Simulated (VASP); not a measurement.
Computed with LDA (Ceperley-Alder, Perdew-Zunger), VASP's LDA PAW potentials (set 64) (plane waves; VASP).

VASP ran on this input.

**KPOINTS**
```
k-points along high-symmetry lines
15
Line-mode
Reciprocal
  0.000000   0.000000   0.000000 ! GAMMA
  0.500000  -0.000000   0.500000 ! X

  0.500000  -0.000000   0.500000 ! X
  0.625000   0.250000   0.625000 ! U

  0.375000   0.375000   0.750000 ! K
  0.000000   0.000000   0.000000 ! GAMMA

  0.000000   0.000000   0.000000 ! GAMMA
  0.500000   0.500000   0.500000 ! L

  0.500000   0.500000   0.500000 ! L
  0.500000   0.250000   0.750000 ! W

  0.500000   0.250000   0.750000 ! W
  0.500000  -0.000000   0.500000 ! X
```

INCAR:
```
ALGO  =  Normal
EDIFF  =  1E-7
ENCUT  =  520
ICHARG  =  11
ISMEAR  =  0
LASPH  =  .TRUE.
LCHARG  =  .FALSE.
LMAXMIX  =  4
LORBIT  =  11
LREAL  =  .FALSE.
LWAVE  =  .FALSE.
NELM  =  100
PREC  =  Accurate
SIGMA  =  0.05
SYSTEM  =  MgSe
```

**POSCAR**
```
MgSe
1
    0.0000000000     2.6918840216     2.6918840216
    2.6918840216     0.0000000000     2.6918840216
    2.6918840216     2.6918840216     0.0000000000
Mg Se
1 1
Direct
  0.0000000000   0.0000000000   0.0000000000
  0.5000000000   0.5000000000   0.5000000000
```

POTCAR, in this order: Mg Se (LDA.64 set). Program: vasp_std. Read from the step before: CHGCAR.

What VASP printed:

OSZICAR:
```
       N       E                     dE             d eps       ncg     rms          rms(c)
DAV:   1     0.218619134242E+02    0.21862E+02   -0.35561E+03  1448   0.792E+02
DAV:   2    -0.663263014950E+01   -0.28495E+02   -0.27087E+02  1976   0.961E+01
DAV:   3    -0.744865412734E+01   -0.81602E+00   -0.81602E+00  1704   0.227E+01
DAV:   4    -0.745124099610E+01   -0.25869E-02   -0.25869E-02  2360   0.143E+00
DAV:   5    -0.745124350827E+01   -0.25122E-05   -0.25122E-05  1832   0.287E-02
DAV:   6    -0.745124353069E+01   -0.22418E-07   -0.22415E-07  2368   0.195E-03
   1 F= -.74512435E+01 E0= -.74512435E+01  d E =-.181563E-12
```

### OUTCAR
```
 val. band max:        3.4966965269   @ k =   0.0000   0.0000   0.0000

 cond. band min:       5.2072141332   @ k =   0.5000   0.0000   0.5000



 k-point     1 :       0.0000    0.0000    0.0000
  band No.  band energies     occupation
      1      -9.6846      2.00000
      2       3.4967      2.00000
      3       3.4967      2.00000
      4       3.4967      2.00000
      5       6.1519      0.00000
      6      10.8416      0.00000
      7      10.8416      0.00000
      8      10.8416      0.00000

 k-point     2 :       0.0357    0.0000    0.0357
  band No.  band energies     occupation
      1      -9.6688      2.00000
      2       3.3443      2.00000
      3       3.4616      2.00000
      4       3.4616      2.00000
      5       6.3240      0.00000
      6      10.7228      0.00000
      7      10.9067      0.00000
      8      10.9067      0.00000

 k-point     3 :       0.0714    0.0000    0.0714
  band No.  band energies     occupation
      1      -9.6219      2.00000
      2       2.9728      2.00000
      3       3.3612      2.00000
      4       3.3612      2.00000
      5       6.7505      0.00000
      6      10.4202      0.00000
      7      11.0956      0.00000
      8      11.0956      0.00000

 k-point     4 :       0.1071    0.0000    0.1071
  band No.  band energies     occupation
      1      -9.5451      2.00000
      2       2.5071      2.00000
      3       3.2081      2.00000
      4       3.2081      2.00000
      5       7.2888      0.00000
      6      10.0270      0.00000
      7      11.3911      0.00000
      8      11.3936      0.00000

 k-point     5 :       0.1429    0.0000    0.1429
  band No.  band energies     occupation
      1      -9.4403      2.00000
      2       2.0155      2.00000
      3       3.0189      2.00000
      4       3.0189      2.00000
      5       7.8162      0.00000
      6       9.6076      0.00000
      7      10.7318      0.00000
      8      11.7693      0.00000
...
```

The density is held fixed in this step, so its total energy and stress have no physical meaning.

The compound is MgSe in the rock salt structure. It was relaxed first.
